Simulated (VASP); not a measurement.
# AlInN2 (an interface model) in VASP: further runs

The runs below take AlInN2 (an interface model) through relaxation of cell and atoms, electrostatic potential, with PBE.

Everything below comes from runs of VASP 6.6.1. Logs are shortened: lines on timing, memory, paths and dates and some standing lists are left out, and cuts for length are marked.

### Step 1. Starting point

The cell holds a interface, 16 atoms: a = 3.332 Å, b = 5.398 Å, c = 11.606 Å, α = 90.00°, β = 90.00°, γ = 90.00°.

### Step 2. Relaxation of cell and atoms, PBE

INCAR reads:

```
  ALGO = Fast
  EDIFF = 1E-7
  EDIFFG = -0.02
  ENCUT = 600
  GGA = PE
  IBRION = 2
  ISIF = 3
  ISMEAR = 0
  KPAR = 8
  LASPH = T
  LATTICE_CONSTRAINTS = .FALSE. .FALSE. .TRUE.
  LCHARG = F
  LREAL = F
  LWAVE = F
  NELM = 80
  NSW = 40
  PREC = Accurate
  SIGMA = 0.05
```

KPOINTS reads:

```
k-points
0
Gamma
  8 5 3
```

POSCAR reads:

```
AlInN2
1.0
    3.3322999875      0.0000000000      0.0000000000
    0.0000000000      5.3983259798      0.0000000000
    0.0000000000      0.0000000000     11.6064492532
Al N In
4 8 4
Direct
    0.0000000000      0.0000000000      0.1432088544
    0.5000000000      0.0000000000      0.3580221361
    0.5000000000      0.5000000000      0.0716044272
    0.0000000000      0.5000000000      0.2864177088
    0.0000000000      0.6220000000      0.1432088544
    0.5000000000      0.6220000000      0.3580221361
    0.5000000000      0.1220000000      0.0716044272
    0.0000000000      0.1220000000      0.2864177088
    0.0000000000      0.6220000000      0.6197510422
    0.5000000000      0.6220000000      0.9049377605
    0.5000000000      0.1220000000      0.5246888027
    0.0000000000      0.1220000000      0.8098755211
    0.0000000000      0.0000000000      0.6197510422
    0.5000000000      0.0000000000      0.9049377605
    0.5000000000      0.5000000000      0.5246888027
    0.0000000000      0.5000000000      0.8098755211
```

Potentials or basis: VASP PAW PBE potentials, release 64 (Al, N, In_d).

Started as:

```console
$ cat potpaw_PBE.64/Al/POTCAR potpaw_PBE.64/N/POTCAR potpaw_PBE.64/In_d/POTCAR > POTCAR
$ mpirun -np 8 vasp_std > vasp.out
```

OUTCAR:

```text
EDIFF = 1E-7
   EDIFFG = -0.02
   ENCUT = 600
   GGA = PE
   IBRION = 2
   ISIF = 3
   ISMEAR = 0
   LASPH = T
   LREAL = F
   NELM = 80
   NSW = 40
   PREC = Accurate

 ion  position               nearest neighbor table
   1  0.000  0.000  0.143-   8 1.79   7 1.97   7 1.97   5 2.04   2 3.00   2 3.00   4 3.17   4 3.17
                            14 3.23  14 3.23   3 3.28   3 3.28   3 3.28   3 3.28
   2  0.500  0.000  0.358-   8 1.97   8 1.97   6 2.04  11 2.04   1 3.00   1 3.00   4 3.28   4 3.28
                             4 3.28   4 3.28  15 3.32  15 3.32  13 3.46  13 3.46
   3  0.500  0.500  0.072-   5 1.97   5 1.97   7 2.04  10 2.04   4 3.00   4 3.00   1 3.28   1 3.28
                             1 3.28   1 3.28  14 3.32  14 3.32  16 3.46  16 3.46
   4  0.000  0.500  0.286-   5 1.79   6 1.97   6 1.97   8 2.04   3 3.00   3 3.00   1 3.17   1 3.17
                            15 3.23  15 3.23   2 3.28   2 3.28   2 3.28   2 3.28
   5  0.000  0.622  0.143-   4 1.79   3 1.97   3 1.97   1 2.04
   6  0.500  0.622  0.358-   4 1.97   4 1.97   2 2.04  15 2.04
   7  0.500  0.122  0.072-   1 1.97   1 1.97   3 2.04  14 2.04
   8  0.000  0.122  0.286-   1 1.79   2 1.97   2 1.97   4 2.04
   9  0.000  0.622  0.620-  13 2.04  15 2.10  15 2.10  16 2.30
  10  0.500  0.622  0.905-  14 2.04   3 2.04  16 2.10  16 2.10
  11  0.500  0.122  0.525-  15 2.04   2 2.04  13 2.10  13 2.10
  12  0.000  0.122  0.810-  16 2.04  14 2.10  14 2.10  13 2.30
  13  0.000  0.000  0.620-   9 2.04  11 2.10  11 2.10  12 2.30  15 3.36  15 3.36  15 3.36  15 3.36
                             2 3.46   2 3.46  16 3.49  16 3.49  14 3.71  14 3.71
  14  0.500  0.000  0.905-  10 2.04   7 2.04  12 2.10  12 2.10   1 3.23   1 3.23   3 3.32   3 3.32
                            16 3.36  16 3.36  16 3.36  16 3.36  13 3.71  13 3.71
  15  0.500  0.500  0.525-  11 2.04   6 2.04   9 2.10   9 2.10   4 3.23   4 3.23   2 3.32   2 3.32
                            13 3.36  13 3.36  13 3.36  13 3.36  16 3.71  16 3.71
  16  0.000  0.500  0.810-  12 2.04  10 2.10  10 2.10   9 2.30  14 3.36  14 3.36  14 3.36  14 3.36
                             3 3.46   3 3.46  13 3.49  13 3.49  15 3.71  15 3.71

  LATTYP: Found a simple orthorhombic cell.
 ALAT       =     3.3322999875
 B/A-ratio  =     1.6200000000
 C/A-ratio  =     3.4830145235

  Lattice vectors:

 A1 = (   3.3322999875,   0.0000000000,   0.0000000000)
 A2 = (   0.0000000000,   5.3983259798,   0.0000000000)
 A3 = (   0.0000000000,   0.0000000000,  11.6064492532)

Analysis of symmetry for initial positions (statically):
=====================================================================
 Subroutine PRICEL returns:
 Original cell was already a primitive cell.

 Routine SETGRP: Setting up the symmetry group for a
 simple orthorhombic supercell.

 Subroutine GETGRP returns: Found  4 space group operations
 (whereof  2 operations were pure point group operations)
 out of a pool of  8 trial point group operations.

The static configuration has the point symmetry C_1h.
 The point group associated with its full space group is C_2v.

Analysis of symmetry for dynamics (positions and initial velocities):
=====================================================================
 Subroutine PRICEL returns:
 Original cell was already a primitive cell.

 Routine SETGRP: Setting up the symmetry group for a
 simple orthorhombic supercell.

 Subroutine GETGRP returns: Found  4 space group operations
 (whereof  2 operations were pure point group operations)
 out of a pool of  8 trial point group operations.

The dynamic configuration has the point symmetry C_1h.
 The point group associated with its full space group is C_2v.

 Subroutine INISYM returns: Found  4 space group operations
 (whereof  2 operations are pure point group operations),
 and found     1 'primitive' translations

----------------------------------------------------------------------------------------

                                     Primitive cell

  volume of cell :     208.7866

[... 41 lines left out ...]
   IALGO  =     68    algorithm
   IMIX   =      4    mixing-type and parameters
     AMIX     =   0.40;   BMIX     =  1.00
     AMIX_MAG =   1.60;   BMIX_MAG =  1.00
  volume/ion in A,a.u.               =      13.05        88.06
  Fermi-wavevector in a.u.,A,eV,Ry     =   1.297732  2.452358 22.913693  1.684109
  Thomas-Fermi vector in A             =   2.429106
   LORBIT       =      0    0 simple, 1 ext, 2 COOP (PROOUT), +10 PAW based schemes
   GGA     = PE    functional components
   LHFCALC =     F    Hartree Fock is set to
   AEXX    =    0.0000 exact exchange contribution
   IVDW    =     0    specifies the selected vdW correction
   LEPSILON=     F    determine dielectric tensor
   LRPA    =     F    only Hartree local field effects (RPA)
 conjugate gradient relaxation of ions
 non-spin polarized calculation
 RMM-DIIS sequential band-by-band and
 Gauss-broadening in eV      SIGMA  =   0.05
  energy-cutoff  :      600.00
  volume of cell :      208.79
 maximum number of plane-waves:      6999
 NGX is ok and might be reduce to    28
   NGX = 13   NGY = 21   NGZ = 47

--------------------------------------- Ionic step        1  -------------------------------------------

 number of electron     104.0000017 magnetization

 Free energy of the ion-electron system (eV)
  ---------------------------------------------------
  ext. energy  EPLUGINS =         0.00000000
  ---------------------------------------------------
  free energy    TOTEN  =       -99.41847236 eV

  energy without entropy =      -99.41847236  energy(sigma->0) =      -99.41847236

------------------------ aborting loop because EDIFF is reached ----------------------------------------

  FORCE on cell =-STRESS in cart. coord.  units (eV):
  Direction    XX          YY          ZZ          XY          YZ          ZX
  --------------------------------------------------------------------------------------
  -------------------------------------------------------------------------------------
  Total        3.2663533      6.6821530      8.9595027      0.0000000      0.0000000      0.0000000
  in kB       25.0651998     51.2772140     68.7530414      0.0000000      0.0000000      0.0000000
  external PRESSURE =      48.3651517 kB  Pullay stress =       0.0000000 kB
[... 131 lines left out ...]
  FREE ENERGIE OF THE ION-ELECTRON SYSTEM (eV)
  ---------------------------------------------------
  free  energy   TOTEN  =      -100.5896657011 eV

  energy  without entropy=     -100.5896657011  energy(sigma->0) =     -100.58966570

[... ionic steps 4 to 15 ...]

--------------------------------------- Ionic step       16  -------------------------------------------

 number of electron     104.0000016 magnetization

------------------------ aborting loop because EDIFF is reached ----------------------------------------
[... 95 lines left out ...]
--------------------------------------- Ionic step       18  -------------------------------------------

 number of electron     104.0000016 magnetization

 Free energy of the ion-electron system (eV)
  ---------------------------------------------------
  ext. energy  EPLUGINS =         0.00000000
  ---------------------------------------------------
  free energy    TOTEN  =      -100.85197372 eV

  energy without entropy =     -100.85197372  energy(sigma->0) =     -100.85197372

 E-fermi :   6.8541     XC(G=0): -10.7329

 val. band max:        6.5878710035   @ k =   0.0000   0.0000   0.0000
 cond. band min:       7.3189479873   @ k =   0.0000   0.0000   0.0000
 fundamental gap:      0.7310769837
 Fermi energy:         6.8540638488

 k-point     1 :       0.0000    0.0000    0.0000
  band No.  band energies     occupation
      1      -8.5726      2.00000
      2      -8.4888      2.00000
      3      -8.4120      2.00000
      4      -8.2297      2.00000
      5      -8.0808      2.00000
      6      -7.8107      2.00000
[... 1549 lines left out ...]
     61      12.5476      0.00000
     62      12.7405      0.00000

 [... further k-points ...]
[... 5 lines left out ...]
  --------------------------------------------------------------------------------------
  -------------------------------------------------------------------------------------
  Total       -1.0263808     -4.3659067     -0.0413028      0.0000000      0.0000000      0.0000000
  in kB       -7.7606043    -33.0112117     -0.3122964      0.0000000      0.0000000      0.0000000
  external PRESSURE =     -13.6947041 kB  Pullay stress =       0.0000000 kB
[... 31 lines left out ...]
  FREE ENERGIE OF THE ION-ELECTRON SYSTEM (eV)
  ---------------------------------------------------
  free  energy   TOTEN  =      -100.8519737183 eV

  energy  without entropy=     -100.8519737183  energy(sigma->0) =     -100.85197372

 reached required accuracy - stopping structural energy minimisation
```

Wall time 29 min (8 MPI ranks of Intel Xeon Platinum 8488C (Sapphire Rapids), shared host); peak memory 0.63 GiB.

Results:

```
Free energy                            : -100.8520 eV
Relaxed volume                         : 13.24 Å³/atom
Relaxed cell                           : a = 3.332 Å, b = 5.398 Å, c = 11.779 Å, α = 90.00°, β = 90.00°, γ = 90.00°
Space group after relaxing (to 0.05 Å) : Pmc2_1 (No. 26)
Energy gained by relaxing              : 89.6 meV/atom
Ionic steps                            : 18
Pressure after relaxing                : -1.4 GPa
Largest force after relaxing           : 0.013 eV/Å
Band gap on the k mesh                 : 0.73 eV, direct
```

Forces in eV/Å, atoms in the order of the input:
```
Al   0.000  0.007  0.001
Al   0.000 -0.005  0.007
Al   0.000 -0.005 -0.007
Al   0.000  0.007 -0.001
N    0.000  0.003 -0.008
N    0.000 -0.002 -0.002
N    0.000 -0.002  0.002
N    0.000  0.003  0.008
N    0.000  0.005 -0.007
N    0.000 -0.006  0.000
N    0.000 -0.006  0.000
N    0.000  0.005  0.007
In   0.000  0.006  0.011
In   0.000 -0.008 -0.002
In   0.000 -0.008  0.002
In   0.000  0.006 -0.011
```

The path:
```csv
step,energy change (eV),largest force (eV/Å),pressure (GPa),volume (Å³)
1,0.0000,2.6562,4.84,208.79
2,-1.0478,1.4415,-2.70,214.43
3,-1.1712,1.2912,-1.45,212.92
4,-1.3711,0.5085,-0.84,211.02
5,-1.3734,0.5431,-0.93,211.20
6,-1.4040,0.1776,-1.48,212.00
7,-1.4041,0.1954,-1.50,212.05
8,-1.4132,0.1467,-1.52,212.18
9,-1.4135,0.1576,-1.53,212.20
10,-1.4191,0.0879,-1.52,212.14
11,-1.4215,0.1350,-1.49,212.05
12,-1.4261,0.1027,-1.40,211.93
13,-1.4293,0.1335,-1.22,211.73
14,-1.4320,0.0840,-1.17,211.66
15,-1.4321,0.0694,-1.16,211.66
16,-1.4332,0.0418,-1.46,211.99
17,-1.4332,0.0335,-1.39,211.92
18,-1.4335,0.0126,-1.37,211.90
```

Final structure:
```cif
data_structure
_symmetry_space_group_name_H-M 'P 1'
_symmetry_Int_Tables_number 1
_cell_length_a 3.3323
_cell_length_b 5.3983
_cell_length_c 11.7793
_cell_angle_alpha 90.000
_cell_angle_beta 90.000
_cell_angle_gamma 90.000
_cell_volume 211.90
loop_
_atom_site_label
_atom_site_type_symbol
_atom_site_fract_x
_atom_site_fract_y
_atom_site_fract_z
_atom_site_occupancy
Al1 Al 0.00000 0.00757 0.14305 1
Al2 Al 0.50000 0.00509 0.36398 1
Al3 Al 0.50000 0.50509 0.06565 1
Al4 Al 0.00000 0.50757 0.28657 1
N1 N 0.00000 0.63626 0.13405 1
N2 N 0.50000 0.63931 0.35190 1
N3 N 0.50000 0.13931 0.07773 1
N4 N 0.00000 0.13626 0.29558 1
N5 N 0.00000 0.60133 0.63053 1
N6 N 0.50000 0.59924 0.91171 1
N7 N 0.50000 0.09924 0.51792 1
N8 N 0.00000 0.10133 0.79910 1
In1 In 0.00000 0.99984 0.62290 1
In2 In 0.50000 0.99937 0.90285 1
In3 In 0.50000 0.49937 0.52678 1
In4 In 0.00000 0.49984 0.80673 1
```

Caveat: spin-orbit coupling is left out, which moves the levels of the heavy elements.

### Step 3. Electrostatic potential, PBE

This run uses another cell than the first one, of 13.24 Å³/atom, 1.015 times its volume.

INCAR reads:

```
SYSTEM = AlInN2
ALGO = Fast ; EDIFF = 1E-7
ENCUT = 520 ; GGA = PE
ISIF = 2 ; ISMEAR = 0
KPAR = 8 ; LASPH = .TRUE.
LCHARG = .TRUE. ; LREAL = .FALSE.
LVHAR = .TRUE. ; LWAVE = .FALSE.
NELM = 80 ; PREC = Accurate
SIGMA = 0.05
```

KPOINTS reads:

```
k-points
0
G
  8 5 3
  0 0 0
```

POSCAR reads:

```
AlInN2                                  
1.0
    3.3322999875      0.0000000000      0.0000000000
    0.0000000000      5.3983259798      0.0000000000
    0.0000000000      0.0000000000     11.7793242003
  Al              N               In            
     4     8     4
Direct
     0.0000000000000000    0.0075726154293745    0.1430532074210044
     0.5000000000000000    0.0050860785161976    0.3639758474370204
     0.5000000000000000    0.5050860785161978    0.0656507158629772
     0.0000000000000000    0.5075726154293746    0.2865733557789986
     0.0000000000000000    0.6362562055469959    0.1340506872619622
     0.5000000000000000    0.6393086751589183    0.3518970020020572
     0.5000000000000000    0.1393086751589183    0.0777295612979405
     0.0000000000000000    0.1362562055469961    0.2955758759380407
     0.0000000000000000    0.6013290158355095    0.6305260736982954
     0.5000000000000000    0.5992374515098429    0.9117097123291733
     0.5000000000000000    0.0992374515098429    0.5179168508708225
     0.0000000000000000    0.1013290158355097    0.7991004896017022
     0.0000000000000000    0.9998420607030967    0.6229009473755838
     0.5000000000000000    0.9993678973000638    0.9028470746160983
     0.5000000000000000    0.4993678973000637    0.5267794885838976
     0.0000000000000000    0.4998420607030965    0.8067256159244138
```

Potentials or basis: VASP PAW PBE potentials, release 64 (Al, N, In_d).

Started as:

```console
$ cat potpaw_PBE.64/Al/POTCAR potpaw_PBE.64/N/POTCAR potpaw_PBE.64/In_d/POTCAR > POTCAR
$ mpirun -np 8 vasp_std > vasp.out
```

Run time: 100 s. Hardware: 8 MPI ranks of Intel Xeon Platinum 8488C (Sapphire Rapids), shared host; peak memory 0.51 GiB.

Results (log left out):

```
Free energy            : -100.8436 eV
Pressure               : -1.3 GPa
Largest force          : 0.013 eV/Å
Band gap on the k mesh : 0.73 eV, direct
```

Forces on the atoms (eV/Å):
```
Al   0.000  0.008  0.001
Al   0.000 -0.005  0.008
Al   0.000 -0.005 -0.008
Al   0.000  0.008 -0.001
N    0.000  0.003 -0.007
N    0.000 -0.002 -0.001
N    0.000 -0.002  0.001
N    0.000  0.003  0.007
N    0.000  0.005 -0.007
N    0.000 -0.006  0.000
N    0.000 -0.006  0.000
N    0.000  0.005  0.007
In   0.000  0.006  0.011
In   0.000 -0.008 -0.002
In   0.000 -0.008  0.002
In   0.000  0.006 -0.011
```

Stress tensor (GPa, compression positive):
```
-0.70  0.00  0.00
 0.00 -3.23  0.00
 0.00  0.00  0.04
```

Levels at points of the mesh, in eV from the valence-band top:
```csv
k point,band 50,band 51,band 52,band 53,band 54,band 55
"(0.00, 0.00, 0.00)",-0.41,-0.34,0.00,0.73,2.75,3.42
"(0.50, 0.00, 0.00)",-1.48,-1.21,-1.20,3.84,3.93,4.01
```

Caveat: spin-orbit coupling is left out, which moves the levels of the heavy elements.

### Step 4. Electrostatic potential, PBE

INCAR reads:

```
ALGO = Normal
EDIFF = 1E-6
ENCUT = 520
GGA = PE
ISIF = 2
ISMEAR = 0
KPAR = 8
LASPH = True
LCHARG = True
LREAL = False
LVHAR = True
LWAVE = False
NELM = 80
PREC = Accurate
SIGMA = 0.05
```

KPOINTS reads:

```
k-points
0
Gamma
  8 5 3
```

POSCAR reads:

```
AlInN2
1.0
    3.3322999875      0.0000000000      0.0000000000
    0.0000000000      5.3983259798      0.0000000000
    0.0000000000      0.0000000000     11.6064492532
Al N In
4 8 4
Direct
    0.0000000000      0.0000000000      0.1432088544
    0.5000000000      0.0000000000      0.3580221361
    0.5000000000      0.5000000000      0.0716044272
    0.0000000000      0.5000000000      0.2864177088
    0.0000000000      0.6220000000      0.1432088544
    0.5000000000      0.6220000000      0.3580221361
    0.5000000000      0.1220000000      0.0716044272
    0.0000000000      0.1220000000      0.2864177088
    0.0000000000      0.6220000000      0.6197510422
    0.5000000000      0.6220000000      0.9049377605
    0.5000000000      0.1220000000      0.5246888027
    0.0000000000      0.1220000000      0.8098755211
    0.0000000000      0.0000000000      0.6197510422
    0.5000000000      0.0000000000      0.9049377605
    0.5000000000      0.5000000000      0.5246888027
    0.0000000000      0.5000000000      0.8098755211
```

Started as:

```console
$ cat potpaw_PBE.64/Al/POTCAR potpaw_PBE.64/N/POTCAR potpaw_PBE.64/In_d/POTCAR > POTCAR
$ mpirun -np 8 vasp_std > vasp.out
```

It took 48 s on 8 MPI ranks of Intel Xeon Platinum 8559C (Emerald Rapids), shared host; peak memory 0.51 GiB.

The run converged. Its results:

| Item | Value |
| --- | --- |
| Free energy | -99.4071 eV |
| Pressure | 4.9 GPa |
| Largest force | 2.656 eV/Å |
| Band gap on the k mesh | 0.66 eV, direct |

Forces on the atoms (eV/Å):
```
Al   0.000 -0.518 -1.856
Al   0.000 -0.087  1.514
Al   0.000 -0.087 -1.514
Al   0.000 -0.518  1.856
N    0.000  0.725 -2.152
N    0.000  1.086 -2.151
N    0.000  1.086  2.151
N    0.000  0.725  2.152
N    0.000 -1.149  1.482
N    0.000 -1.688  2.051
N    0.000 -1.688 -2.051
N    0.000 -1.149 -1.482
In   0.000  1.015  1.354
In   0.000  0.616 -1.493
In   0.000  0.616  1.493
In   0.000  1.015 -1.354
```

Stress tensor (GPa, compression positive):
```
2.56 0.00 0.00
0.00 5.18 0.00
0.00 0.00 6.93
```

Levels at points of the mesh, in eV from the valence-band top:
| k point | band 48 | band 49 | band 50 | band 51 | band 52 | band 53 | band 54 | band 55 | band 56 | band 57 |
| --- | --- | --- | --- | --- | --- | --- | --- | --- | --- | --- |
| (0.00, 0.00, 0.00) | -1.12 | -0.59 | -0.39 | -0.22 | 0.00 | 0.66 | 2.99 | 3.14 | 3.28 | 3.99 |
| (0.50, 0.00, 0.00) | -2.16 | -2.05 | -1.78 | -1.32 | -1.18 | 3.85 | 3.92 | 4.09 | 4.30 | 4.69 |

Caveat: spin-orbit coupling is left out, which moves the levels of the heavy elements.

### Step 5. Summary

```tsv
task	cell	cutoff (eV)	gap on the mesh (eV)	pressure (GPa)	largest force (eV/Å)
relaxation of cell and atoms	relaxed	600	0.73	-1.4	0.01
electrostatic potential	Pmc2_1, 13.24 Å³/atom	520	0.73	-1.3	0.01
electrostatic potential	Pmc2_1, 13.05 Å³/atom	520	0.66	4.9	2.66
```

Alike in all rows: level PBE; potentials or basis VASP PAW PBE potentials, release 64 (Al, N, In_d); no spin polarisation; k mesh 8 × 5 × 3; smearing gaussian 0.05 eV.

Caveats: spin-orbit coupling is left out, which moves the levels of the heavy elements.

Total energies depend on the potentials used, so only differences within one code and one set of settings carry meaning.
